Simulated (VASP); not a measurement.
Computed with PW91 GGA, VASP's PBE PAW potentials (set 64) (plane waves; VASP).

The input files of a VASP run:

POSCAR:
```
HfS2
1
    1.8246077229    -3.1603130613    -0.0000000000
    1.8246077229     3.1603130613     0.0000000000
   -0.0000000000    -0.0000000000     6.3753955014
Hf S
1 2
Direct
  1.0000000000   0.0000000000   0.0000000000
  0.3333330000   0.6666670000   0.2261998981
  0.6666670000   0.3333330000   0.7738001019
```

### KPOINTS
```
Automatic mesh
0
Gamma
6 6 3
0 0 0
```

### INCAR
```
EDIFF=1E-6
ENCUT=520   # plane-wave cut-off (eV)
ALGO=Normal
ISIF=3   # ions, shape and volume
ISMEAR=0
NSW=60   # most ionic steps
SIGMA=0.05   # width (eV)
PREC=Accurate
IBRION=2
GGA=91
NELM=100
LASPH=.True.
EDIFFG=-0.02
LWAVE=.False.
LREAL=.False.   # projection in real space or not
SYSTEM=HfS2
LCHARG=.False.
LMAXMIX=6
```

POTCAR, in this order: Hf_pv S (PBE.64 set). Program: vasp_std.

Output of the run:

**OSZICAR**
```
...
DAV:   7    -0.229395850263E+02   -0.13407E-06   -0.41630E-06   580   0.117E-02
   8 F= -.22939585E+02 E0= -.22939585E+02  d E =-.132398E-02
       N       E                     dE             d eps       ncg     rms          rms(c)
DAV:   1    -0.229599207694E+02   -0.20336E-01   -0.18651E+00   510   0.844E+00    0.121E+00
DAV:   2    -0.229466479113E+02    0.13273E-01   -0.92377E-02   517   0.222E+00    0.863E-01
DAV:   3    -0.229428662971E+02    0.37816E-02   -0.60314E-03   616   0.507E-01    0.484E-01
DAV:   4    -0.229407554746E+02    0.21108E-02   -0.40460E-03   601   0.367E-01    0.149E-01
DAV:   5    -0.229405609711E+02    0.19450E-03   -0.65818E-04   694   0.164E-01    0.110E-01
DAV:   6    -0.229405796983E+02   -0.18727E-04   -0.89100E-05   624   0.654E-02    0.399E-02
DAV:   7    -0.229405806408E+02   -0.94254E-06   -0.19440E-05   608   0.249E-02    0.243E-02
DAV:   8    -0.229405815705E+02   -0.92967E-06   -0.16844E-06   496   0.969E-03
   9 F= -.22940582E+02 E0= -.22940582E+02  d E =-.232052E-02
       N       E                     dE             d eps       ncg     rms          rms(c)
DAV:   1    -0.230145522939E+02   -0.73972E-01   -0.73188E+00   510   0.167E+01    0.257E+00
DAV:   2    -0.229662218251E+02    0.48330E-01   -0.36261E-01   517   0.439E+00    0.178E+00
DAV:   3    -0.229515498004E+02    0.14672E-01   -0.21962E-02   624   0.980E-01    0.105E+00
DAV:   4    -0.229423819126E+02    0.91679E-02   -0.17107E-02   601   0.744E-01    0.324E-01
DAV:   5    -0.229415044473E+02    0.87747E-03   -0.30952E-03   685   0.349E-01    0.208E-01
DAV:   6    -0.229416120328E+02   -0.10759E-03   -0.42867E-04   647   0.140E-01    0.868E-02
DAV:   7    -0.229416135810E+02   -0.15482E-05   -0.10867E-04   566   0.572E-02    0.542E-02
DAV:   8    -0.229416195110E+02   -0.59300E-05   -0.85021E-06   694   0.216E-02    0.251E-02
DAV:   9    -0.229416248872E+02   -0.53762E-05   -0.82705E-06   615   0.211E-02    0.585E-03
DAV:  10    -0.229416260202E+02   -0.11330E-05   -0.11161E-06   454   0.762E-03    0.318E-03
DAV:  11    -0.229416262067E+02   -0.18649E-06   -0.26946E-07   346   0.432E-03
  10 F= -.22941626E+02 E0= -.22941626E+02  d E =-.336516E-02
       N       E                     dE             d eps       ncg     rms          rms(c)
DAV:   1    -0.231948129583E+02   -0.25319E+00   -0.28236E+01   510   0.330E+01    0.582E+00
DAV:   2    -0.230403493580E+02    0.15446E+00   -0.14321E+00   517   0.867E+00    0.378E+00
DAV:   3    -0.229849451621E+02    0.55404E-01   -0.76374E-02   623   0.188E+00    0.237E+00
DAV:   4    -0.229442259002E+02    0.40719E-01   -0.71100E-02   601   0.147E+00    0.798E-01
DAV:   5    -0.229395125778E+02    0.47133E-02   -0.16376E-02   664   0.768E-01    0.382E-01
DAV:   6    -0.229400905002E+02   -0.57792E-03   -0.22868E-03   653   0.315E-01    0.182E-01
DAV:   7    -0.229400619174E+02    0.28583E-04   -0.70168E-04   587   0.140E-01    0.123E-01
DAV:   8    -0.229400972361E+02   -0.35319E-04   -0.38041E-05   602   0.495E-02    0.644E-02
DAV:   9    -0.229401282333E+02   -0.30997E-04   -0.53849E-05   517   0.579E-02    0.166E-02
DAV:  10    -0.229401326165E+02   -0.43832E-05   -0.91466E-06   699   0.195E-02    0.112E-02
DAV:  11    -0.229401330474E+02   -0.43093E-06   -0.22922E-06   462   0.103E-02
  11 F= -.22940133E+02 E0= -.22940133E+02  d E =-.187200E-02
       N       E                     dE             d eps       ncg     rms          rms(c)
DAV:   1    -0.230610724319E+02   -0.12094E+00   -0.11071E+01   510   0.201E+01    0.262E+00
DAV:   2    -0.229757009841E+02    0.85371E-01   -0.56202E-01   517   0.536E+00    0.194E+00
DAV:   3    -0.229523217974E+02    0.23379E-01   -0.48339E-02   616   0.138E+00    0.904E-01
DAV:   4    -0.229429662068E+02    0.93556E-02   -0.17283E-02   629   0.786E-01    0.435E-01
DAV:   5    -0.229414900435E+02    0.14762E-02   -0.26336E-03   716   0.327E-01    0.298E-01
DAV:   6    -0.229413860644E+02    0.10398E-03   -0.66582E-04   673   0.180E-01    0.541E-02
DAV:   7    -0.229414004826E+02   -0.14418E-04   -0.37511E-05   588   0.428E-02    0.427E-02
DAV:   8    -0.229414070057E+02   -0.65231E-05   -0.75259E-06   594   0.206E-02    0.182E-02
DAV:   9    -0.229414121877E+02   -0.51820E-05   -0.52691E-06   587   0.184E-02    0.360E-03
DAV:  10    -0.229414129816E+02   -0.79387E-06   -0.61299E-07   430   0.620E-03
  12 F= -.22941413E+02 E0= -.22941413E+02  d E =-.315193E-02
       N       E                     dE             d eps       ncg     rms          rms(c)
DAV:   1    -0.229426391820E+02   -0.12270E-02   -0.68731E-02   517   0.166E+00    0.285E-01
DAV:   2    -0.229419049808E+02    0.73420E-03   -0.33841E-03   517   0.436E-01    0.153E-01
DAV:   3    -0.229416874501E+02    0.21753E-03   -0.32876E-04   623   0.116E-01    0.797E-02
DAV:   4    -0.229415910683E+02    0.96382E-04   -0.21169E-04   601   0.879E-02    0.338E-02
DAV:   5    -0.229415847026E+02    0.63657E-05   -0.16405E-05   800   0.275E-02    0.321E-02
DAV:   6    -0.229415832423E+02    0.14603E-05   -0.37385E-06   510   0.134E-02    0.395E-03
DAV:   7    -0.229415832542E+02   -0.11939E-07   -0.30535E-07   269   0.392E-03
  13 F= -.22941583E+02 E0= -.22941583E+02  d E =-.170273E-03
       N       E                     dE             d eps       ncg     rms          rms(c)
DAV:   1    -0.229512080294E+02   -0.96248E-02   -0.61328E-01   517   0.496E+00    0.863E-01
DAV:   2    -0.229447596770E+02    0.64484E-02   -0.29911E-02   517   0.130E+00    0.464E-01
DAV:   3    -0.229428247335E+02    0.19349E-02   -0.28205E-03   631   0.340E-01    0.246E-01
DAV:   4    -0.229419314097E+02    0.89332E-03   -0.19669E-03   601   0.266E-01    0.965E-02
DAV:   5    -0.229418829485E+02    0.48461E-04   -0.15916E-04   800   0.850E-02    0.947E-02
DAV:   6    -0.229418823196E+02    0.62887E-06   -0.32443E-05   524   0.397E-02    0.139E-02
DAV:   7    -0.229418831016E+02   -0.78198E-06   -0.32581E-06   574   0.120E-02
  14 F= -.22941883E+02 E0= -.22941883E+02  d E =-.470120E-03
       N       E                     dE             d eps       ncg     rms          rms(c)
DAV:   1    -0.229776796499E+02   -0.35797E-01   -0.24140E+00   517   0.985E+00    0.175E+00
DAV:   2    -0.229531205630E+02    0.24559E-01   -0.11689E-01   517   0.257E+00    0.935E-01
DAV:   3    -0.229455587535E+02    0.75618E-02   -0.10351E-02   631   0.657E-01    0.516E-01
DAV:   4    -0.229418121640E+02    0.37466E-02   -0.82393E-03   601   0.539E-01    0.181E-01
DAV:   5    -0.229416227642E+02    0.18940E-03   -0.68858E-04   800   0.175E-01    0.184E-01
DAV:   6    -0.229416313858E+02   -0.86215E-05   -0.12763E-04   531   0.792E-02    0.326E-02
DAV:   7    -0.229416350017E+02   -0.36159E-05   -0.14856E-05   650   0.248E-02    0.179E-02
DAV:   8    -0.229416370204E+02   -0.20187E-05   -0.32876E-06   507   0.128E-02    0.105E-02
DAV:   9    -0.229416390405E+02   -0.20201E-05   -0.22825E-06   487   0.119E-02    0.251E-03
DAV:  10    -0.229416394245E+02   -0.38401E-06   -0.37602E-07   325   0.539E-03
  15 F= -.22941639E+02 E0= -.22941639E+02  d E =-.226443E-03
       N       E                     dE             d eps       ncg     rms          rms(c)
DAV:   1    -0.229589676853E+02   -0.17329E-01   -0.11092E+00   517   0.664E+00    0.111E+00
DAV:   2    -0.229470005019E+02    0.11967E-01   -0.55109E-02   517   0.175E+00    0.600E-01
DAV:   3    -0.229434639994E+02    0.35365E-02   -0.56728E-03   609   0.476E-01    0.301E-01
DAV:   4    -0.229420045103E+02    0.14595E-02   -0.31967E-03   622   0.342E-01    0.148E-01
DAV:   5    -0.229419133923E+02    0.91118E-04   -0.23659E-04   776   0.105E-01    0.131E-01
DAV:   6    -0.229419145376E+02   -0.11453E-05   -0.73245E-05   552   0.578E-02    0.118E-02
DAV:   7    -0.229419164657E+02   -0.19281E-05   -0.50713E-06   650   0.154E-02    0.116E-02
DAV:   8    -0.229419173163E+02   -0.85060E-06   -0.73220E-07   318   0.642E-03
  16 F= -.22941917E+02 E0= -.22941917E+02  d E =-.504335E-03
```

OUTCAR:
```
------------------------ aborting loop because EDIFF is reached ----------------------------------------
  FORCE on cell =-STRESS in cart. coord.  units (eV):
  Direction    XX          YY          ZZ          XY          YZ          ZX
  --------------------------------------------------------------------------------------
  Total        0.0037147      0.0037147      0.0237950      0.0000000      0.0000000      0.0000000
  in kB        0.0744600      0.0744600      0.4769635      0.0000000      0.0000000      0.0000000
  external PRESSURE =       0.2086279 kB  Pullay stress =       0.0000000 kB
  volume of cell :       79.93
      direct lattice vectors                 reciprocal lattice vectors
     1.825862362 -3.162486160 -0.000000000     0.273843204 -0.158103459 -0.000000000
     1.825862362  3.162486160  0.000000000     0.273843204  0.158103459  0.000000000
    -0.000000000 -0.000000000  6.921256877     0.000000000 -0.000000000  0.144482428
  FREE ENERGIE OF THE ION-ELECTRON SYSTEM (eV)
  ---------------------------------------------------
  free  energy   TOTEN  =       -22.9419173163 eV

  energy  without entropy=      -22.9419173163  energy(sigma->0) =      -22.94191732

 reached required accuracy - stopping structural energy minimisation
```
(Selected blocks of OUTCAR.)

File CONTCAR:
```
HfS2
   1.00000000000000
     1.8258623620037855   -3.1624861595413125   -0.0000000000000001
     1.8258623620037855    3.1624861595413125    0.0000000000000000
    -0.0000000000000000   -0.0000000000000004    6.9212568767923566
  Hf              S
     1     2
Direct
     0.0000000000000000    0.0000000000000000    0.0000000000000000
     0.3333330000000032    0.6666669999999968    0.2079918534678525
     0.6666669999999968    0.3333330000000032    0.7920081465321475
```

Energy and stress use the plane-wave basis of the starting cell. Without a dispersion term in the relaxation, distances and binding between the weakly bound layers, chains or molecules are unreliable, and so is what depends on them.

The compound is HfS2 in the 1T layered structure. This run relaxes it. Symmetry was kept, so distortions that lower it aren't found. The start is the result of an earlier pass.
